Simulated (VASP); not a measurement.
Method: PBEsol GGA, VASP's PBE PAW potentials (set 64) (plane waves; VASP 6.6.1).

The input files of a VASP run:

### KPOINTS
```
Automatic mesh
0
Gamma
12 12 12
0 0 0
```

File POSCAR:
```
GdN
1
   -0.0000000000     2.4627070126     2.4627070126
    2.4627070126    -0.0000000000     2.4627070126
    2.4627070126     2.4627070126     0.0000000000
Gd N
1 1
Direct
  0.0000000000   0.0000000000   0.0000000000
  0.5000000000   0.5000000000   0.5000000000
```

### INCAR
```
# general
SYSTEM =GdN
PREC   =Accurate
ENCUT  =520   # plane-wave cut-off (eV)
LREAL  =.FALSE.   # projection in real space or not
LASPH  =.TRUE.   # aspherical one-centre terms

# electronic loop
EDIFF  =1E-6   # SCF stop (eV)
NELM   =100
ALGO   =Normal
LMAXMIX=6

# smearing
ISMEAR =1   # Methfessel-Paxton
SIGMA  =0.1

# functional
GGA    =PS   # PBEsol

# ions
IBRION =2
NSW    =60   # most ionic steps
ISIF   =3
EDIFFG =-0.01

# output
LWAVE  =.FALSE.
LCHARG =.FALSE.
```

POTCAR, in this order: Gd_3 N (PBE.64 set). Program: vasp_std.

The run wrote:

OSZICAR:
```
       N       E                     dE             d eps       ncg     rms          rms(c)
DAV:   1     0.429086769121E+02    0.42909E+02   -0.69019E+03  1600   0.118E+03
DAV:   2    -0.164236909213E+02   -0.59332E+02   -0.55723E+02  2053   0.237E+02
DAV:   3    -0.191396581669E+02   -0.27160E+01   -0.26751E+01  2127   0.419E+01
DAV:   4    -0.191747919816E+02   -0.35134E-01   -0.35142E-01  1968   0.425E+00
DAV:   5    -0.191753727706E+02   -0.58079E-03   -0.58057E-03  2098   0.425E-01    0.293E+01
DAV:   6    -0.173119138120E+02    0.18635E+01   -0.16665E+01  1845   0.249E+01    0.260E+01
DAV:   7    -0.171336199883E+02    0.17829E+00   -0.13222E+00  1801   0.762E+00    0.175E+01
DAV:   8    -0.171262037438E+02    0.74162E-02   -0.11322E-01  1761   0.345E+00    0.493E+00
DAV:   9    -0.171224194550E+02    0.37843E-02   -0.10798E-02  1923   0.846E-01    0.382E-01
DAV:  10    -0.171224961906E+02   -0.76736E-04   -0.36871E-04  2130   0.192E-01    0.225E-01
DAV:  11    -0.171224827238E+02    0.13467E-04   -0.36797E-05  1929   0.585E-02    0.103E-02
DAV:  12    -0.171224823520E+02    0.37189E-06   -0.15440E-06  1658   0.136E-02
   1 F= -.17122482E+02 E0= -.17122514E+02  d E =-.171225E+02
```

**OUTCAR**
```
------------------------ aborting loop because EDIFF is reached ----------------------------------------
  FORCE on cell =-STRESS in cart. coord.  units (eV):
  Direction    XX          YY          ZZ          XY          YZ          ZX
  --------------------------------------------------------------------------------------
  Total       -0.0123234     -0.0123234     -0.0123234      0.0000000     -0.0000000      0.0000000
  in kB       -0.6609591     -0.6609591     -0.6609591      0.0000000     -0.0000000      0.0000000
  external PRESSURE =      -0.6609591 kB  Pullay stress =       0.0000000 kB
  volume of cell :       29.87
      direct lattice vectors                 reciprocal lattice vectors
     0.000000000  2.462707013  2.462707013    -0.203028617  0.203028617  0.203028617
     2.462707013  0.000000000  2.462707013     0.203028617 -0.203028617  0.203028617
     2.462707013  2.462707013  0.000000000     0.203028617  0.203028617 -0.203028617
 POSITION                                       TOTAL-FORCE (eV/Angst)
 -----------------------------------------------------------------------------------
      0.00000      0.00000      0.00000        -0.000000     -0.000000     -0.000000
      2.46271      2.46271      2.46271         0.000000      0.000000      0.000000
 -----------------------------------------------------------------------------------
    total drift:                                0.000000      0.000000      0.000000
  FREE ENERGIE OF THE ION-ELECTRON SYSTEM (eV)
  ---------------------------------------------------
  free  energy   TOTEN  =       -17.1224823520 eV

  energy  without entropy=      -17.1225787934  energy(sigma->0) =      -17.12251450

 reached required accuracy - stopping structural energy minimisation
```
(Selected blocks of OUTCAR.)

OUTCAR:
```
 val. band max:        3.8681659013   @ k =   0.0833   0.0833   0.0000

 cond. band min:       3.9910453751   @ k =   0.4167   0.4167   0.0000


 Fermi energy:         3.9287176334

 k-point     1 :       0.0000    0.0000    0.0000
  band No.  band energies     occupation
      1     -15.5160      2.00000
      2     -15.5160      2.00000
      3     -15.5160      2.00000
      4      -8.8872      2.00000
      5       4.0129      0.00022
      6       4.0129      0.00022
      7       4.0129      0.00022
      8       7.0039      0.00000
      9       7.0039      0.00000
     10       7.0039      0.00000
     11       7.9132      0.00000

 k-point     2 :       0.0833    0.0000    0.0000
  band No.  band energies     occupation
      1     -15.6372      2.00000
      2     -15.5234      2.00000
      3     -15.5234      2.00000
      4      -8.7321      2.00000
      5       3.5292      2.00000
      6       3.7421      2.02407
      7       3.7421      2.02407
      8       7.0636      0.00000
      9       7.1937      0.00000
     10       7.1937      0.00000
     11       8.3633      0.00000

 k-point     3 :       0.1667    0.0000    0.0000
  band No.  band energies     occupation
      1     -15.9452      2.00000
      2     -15.5435      2.00000
      3     -15.5435      2.00000
      4      -8.3278      2.00000
      5       2.5297      2.00000
      6       3.1470      2.00000
      7       3.1470      2.00000
      8       7.2194      0.00000
      9       7.7115      0.00000
     10       7.7115      0.00000
     11       9.3810      0.00000

 k-point     4 :       0.2500    0.0000    0.0000
  band No.  band energies     occupation
      1     -16.3229      2.00000
      2     -15.5707      2.00000
      3     -15.5707      2.00000
      4      -7.8070      2.00000
      5       1.4847      2.00000
      6       2.5209      2.00000
      7       2.5209      2.00000
      8       7.5932      0.00000
      9       8.4868      0.00000
...
```

This run gives a metal without a gap: bands 5 to 7 are empty at Γ, above the Fermi energy, and filled at other k-points. The printed band max and min are only the mesh levels next to the Fermi energy, not the edges of a gap.

The 4f electrons are frozen in the core of the lanthanide potential and the run is not spin-polarised, so the 4f levels and the magnetism of real GdN, which change the bands near the Fermi energy, are missing.

The compound is GdN in the rock salt structure. It was relaxed first. The start is the result of an earlier pass.
